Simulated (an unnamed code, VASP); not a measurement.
# Cross-check of NaBeBr3 between VASP and the unnamed code

One calculation is typed for both programs; each brings its own data sets. How far apart do they land? The cell is generated by rule, not measured, and may not be a known phase. The cell is taken from a series of runs on this material, whose earlier steps may have relaxed, scaled, displaced or heated it; both programs get it as it stands.

Program: the unnamed code. Level of theory: plane waves, with VASP 6.6.1 beside it; PBE. Results are calculated unless marked as measured.

The structure was built from a prototype and need not be the compound's stable phase.

## Step 1: The starting structure

The structure is cubic, space group Pm-3m (No. 221). The conventional cell has a = 4.675 Å, b = 4.675 Å, c = 4.675 Å, α = 90.00°, β = 90.00°, γ = 90.00°. Nearest to Na lie 12 Br at 3.31 Å. Nearest to Be lie 6 Br at 2.34 Å. Nearest to Br lie 2 Be at 2.34 Å and 4 Na at 3.31 Å. Farther neighbours and most contacts between anions are not listed.

Coordinates:

```cif
data_structure
_symmetry_space_group_name_H-M 'P 1'
_symmetry_Int_Tables_number 1
_cell_length_a 4.6754
_cell_length_b 4.6754
_cell_length_c 4.6754
_cell_angle_alpha 90.000
_cell_angle_beta 90.000
_cell_angle_gamma 90.000
_cell_volume 102.20
loop_
_atom_site_label
_atom_site_type_symbol
_atom_site_fract_x
_atom_site_fract_y
_atom_site_fract_z
_atom_site_occupancy
Na1 Na 0.00000 0.00000 0.00000 1
Be2 Be 0.50000 0.50000 0.50000 1
Br3 Br 0.50000 0.50000 0.00000 1
Br4 Br 0.50000 0.00000 0.50000 1
Br5 Br 0.00000 0.50000 0.50000 1
```

## Step 2: VASP: relaxation of cell and atoms, PBE

The relaxed volume is the usual yardstick between codes: in a stiff, nearly cubic crystal its relative difference is about their pressure difference at one cell divided by the bulk modulus.

Lines of VASP's logs that name or quote its potential files are left out.

Contents of INCAR:

```
SYSTEM = NaBeBr3
PREC     = Accurate       ! precision mode
ENCUT    = 600            ! plane-wave cutoff, eV
EDIFF    = 1E-6           ! SCF threshold, eV
ISMEAR   = 0              ! smearing method
SIGMA    = 0.1            ! smearing width, eV
LREAL    = .False.        ! projectors in reciprocal space
LASPH    = .True.         ! aspherical terms in the spheres
NELM     = 60             ! most SCF steps
ALGO     = Normal         ! electronic algorithm
ISIF     = 3              ! what is computed and relaxed
LWAVE    = .False.        ! write WAVECAR
LCHARG   = .False.        ! write CHGCAR
GGA      = PE             ! functional
IBRION   = 2              ! ionic algorithm
NSW      = 100            ! ionic steps
EDIFFG   = -0.05          ! ionic threshold
```

Contents of POSCAR:

```
NaBeBr3
1.0
    4.6754000000      0.0000000000      0.0000000000
    0.0000000000      4.6754000000      0.0000000000
    0.0000000000      0.0000000000      4.6754000000
Na Be Br
1 1 3
Direct
    0.0000000000      0.0000000000      0.0000000000
    0.5000000000      0.5000000000      0.5000000000
    0.5000000000      0.5000000000      0.0000000000
    0.5000000000      0.0000000000      0.5000000000
    0.0000000000      0.5000000000      0.5000000000
```

Contents of KPOINTS:

```
regular mesh
0
Gamma
  4 4 4
  0 0 0
```

Potentials, in the order of the species: Na_pv, Be and Br (PBE family, release 64).

Started as:

```
mpirun -np 1 vasp_std > vasp.out
```

Numbers of over 12 decimals in the logs are rounded to 6 here.

What it wrote:

```text
[banner, memory and clock lines left out]
POSCAR found type information on POSCAR NaBeBr
 POSCAR found :  3 types and       5 ions
 LDA part: xc-table for (Slater+PW92), standard interpolation
 POSCAR, INCAR and KPOINTS ok, starting setup
 FFT: planning ... GRIDC
 FFT: planning ... GRID_SOFT
 FFT: planning ... GRID
 WAVECAR not read
 entering main loop
N       E                     dE             d eps       ncg     rms          rms(c)
DAV:   1     0.266193300797E+03    0.26619E+03   -0.14576E+04   380   0.162E+03
DAV:   2     0.115930434654E+02   -0.25460E+03   -0.24521E+03   490   0.348E+02
DAV:   3    -0.133825743379E+02   -0.24976E+02   -0.24265E+02   489   0.111E+02
DAV:   4    -0.140906100641E+02   -0.70804E+00   -0.70544E+00   436   0.192E+01
DAV:   5    -0.141051115674E+02   -0.14502E-01   -0.14498E-01   462   0.293E+00    0.742E+00
DAV:   6    -0.139052615652E+02    0.19985E+00   -0.31684E-01   436   0.310E+00    0.457E+00
DAV:   7    -0.138695001544E+02    0.35761E-01   -0.24298E-01   495   0.285E+00    0.977E-01
DAV:   8    -0.138665561069E+02    0.29440E-02   -0.20619E-02   430   0.912E-01    0.170E-01
DAV:   9    -0.138665616171E+02   -0.55102E-05   -0.46880E-04   455   0.187E-01    0.418E-02
DAV:  10    -0.138665709916E+02   -0.93746E-05   -0.23537E-04   439   0.135E-01    0.244E-02
DAV:  11    -0.138665694705E+02    0.15211E-05   -0.15357E-05   455   0.345E-02    0.644E-03
DAV:  12    -0.138665695255E+02   -0.54944E-07   -0.53246E-07   273   0.586E-03
   1 F= -.13866570E+02 E0= -.13866570E+02  d E =-.138666E+02
       N       E                     dE             d eps       ncg     rms          rms(c)
DAV:   1    -0.179636466035E+02   -0.40971E+01   -0.87232E+01   453   0.903E+01    0.103E+01
DAV:   2    -0.149953690027E+02    0.29683E+01   -0.53313E+00   401   0.167E+01    0.446E+00
DAV:   3    -0.143592751054E+02    0.63609E+00   -0.22307E+00   414   0.100E+01    0.256E+00
DAV:   4    -0.143460268683E+02    0.13248E-01   -0.30863E-02   418   0.132E+00    0.203E+00
DAV:   5    -0.143231713159E+02    0.22856E-01   -0.26546E-02   410   0.958E-01    0.300E-01
DAV:   6    -0.143231757832E+02   -0.44673E-05   -0.10437E-03   422   0.227E-01    0.175E-01
DAV:   7    -0.143231883128E+02   -0.12530E-04   -0.88863E-05   429   0.837E-02    0.499E-02
DAV:   8    -0.143231882905E+02    0.22268E-07   -0.42281E-05   416   0.430E-02    0.106E-02
DAV:   9    -0.143231890407E+02   -0.75020E-06   -0.22320E-06   307   0.154E-02
   2 F= -.14323189E+02 E0= -.14323189E+02  d E =-.456620E+00
       N       E                     dE             d eps       ncg     rms          rms(c)
DAV:   1    -0.143770242942E+02   -0.53836E-01   -0.11492E+00   415   0.963E+00    0.125E+00
DAV:   2    -0.143355352013E+02    0.41489E-01   -0.71111E-02   412   0.192E+00    0.525E-01
DAV:   3    -0.143270870288E+02    0.84482E-02   -0.29791E-02   401   0.112E+00    0.224E-01
DAV:   4    -0.143267190949E+02    0.36793E-03   -0.52164E-04   407   0.170E-01    0.136E-01
DAV:   5    -0.143265550482E+02    0.16405E-03   -0.18223E-04   415   0.868E-02    0.254E-02
DAV:   6    -0.143265559976E+02   -0.94939E-06   -0.81839E-06   416   0.230E-02
   3 F= -.14326556E+02 E0= -.14326556E+02  d E =-.459986E+00
[... lines that VASP prints between these steps are left out, but for these:]
 reached required accuracy - stopping structural energy minimisation
```

OUTCAR, selected parts (step 2):

```text
 ion  position               nearest neighbor table
   1  0.000  0.000  0.000-
   2  0.500  0.500  0.500-   3 2.34   4 2.34   5 2.34   3 2.34   4 2.34   5 2.34
   3  0.500  0.500  0.000-   2 2.34   2 2.34
   4  0.500  0.000  0.500-   2 2.34   2 2.34
   5  0.000  0.500  0.500-   2 2.34   2 2.34

----------------------------------------------------------------------------------------

  volume of cell :     102.2013

  direct lattice vectors                    reciprocal lattice vectors
     4.675400000  0.000000000  0.000000000     0.213885443  0.000000000  0.000000000
     0.000000000  4.675400000  0.000000000     0.000000000  0.213885443  0.000000000
     0.000000000  0.000000000  4.675400000     0.000000000  0.000000000  0.213885443

 Following reciprocal coordinates:
            Coordinates               Weight
  0.000000  0.000000  0.000000      1.000000
  0.250000  0.000000  0.000000      6.000000
  0.500000  0.000000  0.000000      3.000000
  0.250000  0.250000  0.000000     12.000000
  0.500000  0.250000  0.000000     12.000000
  0.500000  0.500000  0.000000      3.000000
  0.250000  0.250000  0.250000      8.000000
  0.500000  0.250000  0.250000     12.000000
  0.500000  0.500000  0.250000      6.000000
  0.500000  0.500000  0.500000      1.000000
   k-points           NKPTS =     10   k-points in BZ     NKDIM =     10   number of bands    NBANDS=     19
   number of dos      NEDOS =    301   number of ions     NIONS =      5
   total plane-waves  NPLWV =  64000
   dimension x,y,z NGX =    40 NGY =   40 NGZ =   40
   dimension x,y,z NGXF=    80 NGYF=   80 NGZF=   80
   ions per type =               1   1   3
   NGX,Y,Z   is equivalent  to a cutoff of  14.22, 14.22, 14.22 a.u.
   NGXF,Y,Z  is equivalent  to a cutoff of  28.45, 28.45, 28.45 a.u.
 SYSTEM =  NaBeBr3
[...]
val. band max:        1.1719595805   @ k =   0.5000   0.5000   0.5000
 cond. band min:       2.1400746697   @ k =   0.0000   0.0000   0.0000
 fundamental gap:      0.9681150893
 Fermi energy:         1.6459992454

 k-point     1 :       0.0000    0.0000    0.0000
  band No.  band energies     occupation
      1     -22.2233      2.00000
      2     -22.2233      2.00000
      3     -22.2233      2.00000
      4     -13.5521      2.00000
      5     -12.2479      2.00000
      6     -12.2479      2.00000
      7      -3.1839      2.00000
      8      -3.1839      2.00000
      9      -3.1839      2.00000
     10       0.0636      2.00000
     11       0.0636      2.00000
     12       0.0636      2.00000
     13       0.4224      2.00000
     14       0.4224      2.00000
     15       0.4224      2.00000
     16       2.1401      0.00000
     17       4.4554      0.00000
     18       8.0271      0.00000
     19       8.0271      0.00000

 k-point     2 :       0.2500    0.0000    0.0000
  band No.  band energies     occupation
      1     -22.2238      2.00000
      2     -22.2233      2.00000
      3     -22.2233      2.00000
      4     -13.4099      2.00000
      5     -12.4437      2.00000
      6     -12.2412      2.00000
      7      -3.0297      2.00000
      8      -3.0297      2.00000
      9      -2.9110      2.00000
     10      -0.4686      2.00000
     11      -0.2106      2.00000
     12      -0.2106      2.00000
     13      -0.1181      2.00000
     14       0.3146      2.00000
     15       0.3146      2.00000
     16       3.1290      0.00000
     17       5.4023      0.00000
     18       7.8246      0.00000
     19       8.5715      0.00000

 k-point     3 :       0.5000    0.0000    0.0000
  band No.  band energies     occupation
      1     -22.2242      2.00000
      2     -22.2232      2.00000
      3     -22.2232      2.00000
      4     -13.1678      2.00000
      5     -12.7381      2.00000
      6     -12.2345      2.00000
      7      -2.8378      2.00000
      8      -2.8378      2.00000
      9      -2.4507      2.00000
     10      -1.3216      2.00000
     11      -0.5873      2.00000
     12      -0.5873      2.00000
     13      -0.2845      2.00000
     14       0.2984      2.00000
     15       0.2984      2.00000
     16       5.0883      0.00000
     17       5.6026      0.00000
     18       6.8911      0.00000
     19       7.5466      0.00000

------------------------ aborting loop because EDIFF is reached ----------------------------------------

  FORCE on cell =-STRESS in cart. coord.  units (eV):
  Direction    XX          YY          ZZ          XY          YZ          ZX
  --------------------------------------------------------------------------------------
  augment    24.11666    24.11666    24.11666     0.00000    -0.00000    -0.00000
  -------------------------------------------------------------------------------------
  Total       -0.0614532     -0.0614532     -0.0614532     -0.0000000      0.0000000     -0.0000000
  in kB       -0.8072330     -0.8072330     -0.8072330     -0.0000000      0.0000000     -0.0000000
  external PRESSURE =      -0.8072330 kB  Pullay stress =       0.0000000 kB

 VOLUME and BASIS-vectors are now :
 -----------------------------------------------------------------------------
  energy-cutoff  :      600.00
  volume of cell :      121.97
      direct lattice vectors                 reciprocal lattice vectors
     4.959282339  0.000000000  0.000000000     0.201642079 -0.000000000 -0.000000000
     0.000000000  4.959282339 -0.000000000    -0.000000000  0.201642079  0.000000000
     0.000000000 -0.000000000  4.959282339    -0.000000000  0.000000000  0.201642079

 POSITION                                       TOTAL-FORCE (eV/Angst)
 -----------------------------------------------------------------------------------
      0.00000      0.00000      0.00000        -0.000000     -0.000000      0.000000
      2.47964      2.47964      2.47964        -0.000000     -0.000000      0.000000
      2.47964      2.47964     -0.00000         0.000000     -0.000000      0.000000
      2.47964     -0.00000      2.47964         0.000000      0.000000      0.000000
      0.00000      2.47964      2.47964        -0.000000     -0.000000      0.000000
 -----------------------------------------------------------------------------------
    total drift:                                0.000000     -0.000000     -0.000000

  FREE ENERGIE OF THE ION-ELECTRON SYSTEM (eV)
  ---------------------------------------------------
  free  energy   TOTEN  =       -14.3265559976 eV

  energy  without entropy=      -14.3265559976  energy(sigma->0) =      -14.32655600

 reached required accuracy - stopping structural energy minimisation

[... 7 further parts left out ...]
```

(Part 1 of 2 ends here.)

[Lines on the potential files, build, host, timing and source positions are cut from VASP's logs without a mark.]

[Logs are printed without paths, hosts, clocks, repeated set-up lines and the standing remarks that a program may print on its own settings, such as how far it seeks lower states.]

[Hosts, paths, dates, database ids (printed as entryN), source tags and the programs' standing remarks are cut or masked in the printed files.]

[VASP runs that did not converge can be left out without a line of their own.]
